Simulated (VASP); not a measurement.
A run of VASP 6.6.1 is set up as follows.

Contents of INCAR:

```
ALGO     = Fast           # electronic algorithm
EDIFF    = 1E-6           # SCF threshold, eV
ENCUT    = 520            # plane-wave cutoff, eV
GGA      = PE             # functional
ISIF     = 2              # what is computed and relaxed
ISMEAR   = 0              # smearing method
LASPH    = True           # aspherical terms in the spheres
LCHARG   = False          # write CHGCAR
LREAL    = False          # projectors in reciprocal space
LWAVE    = False          # write WAVECAR
NBANDS   = 54             # bands
NELM     = 100            # most SCF steps
PREC     = Accurate       # precision mode
SIGMA    = 0.02           # smearing width, eV
```

KPOINTS

```
k-points
0
Gamma
  6 6 4
```

Contents of POSCAR:

```
SiGeO4
1.0
    5.3076207029      0.0000000000      0.0000000000
    0.0000000000      5.3076207029      0.0000000000
    0.0000000000      0.0000000000      8.3421819089
Si Ge O
2 2 8
Direct
    0.5000000000      0.0000000000      0.0000000000
    0.0000000000      0.5000000000      0.5000000000
    0.0000000000      0.0000000000      0.2500000000
    0.0000000000      0.0000000000      0.7500000000
    0.2830607713      0.0000000000      0.1445146027
    0.7169392287      0.0000000000      0.1445146027
    0.2830607713      0.0000000000      0.8554853973
    0.7169392287      0.0000000000      0.8554853973
    0.0000000000      0.2830607713      0.3554853973
    0.0000000000      0.7169392287      0.3554853973
    0.0000000000      0.2830607713      0.6445146027
    0.0000000000      0.7169392287      0.6445146027
```

Potentials or basis: VASP PAW PBE potentials, release 64 (Si, Ge_d, O).

Run with:

```console
$ cat potpaw_PBE.64/Si/POTCAR potpaw_PBE.64/Ge_d/POTCAR potpaw_PBE.64/O/POTCAR > POTCAR
$ mpirun -np 1 vasp_std > vasp.out
```

(1) Predict the largest force.

(2) Predict the band gap on the k mesh.

(3) Estimate the pressure.

Answers

(1) 0.083 eV/Å.

(2) 1.72 eV, indirect (least direct gap 1.74 eV).

(3) -0.2 GPa.

Time and hardware: the PBE single point behind this (12 atoms in its input) needed 5.7 min of wall time on one MPI rank of Intel Xeon Platinum 8559C (Emerald Rapids). The host was shared with other jobs, which can slow a run.
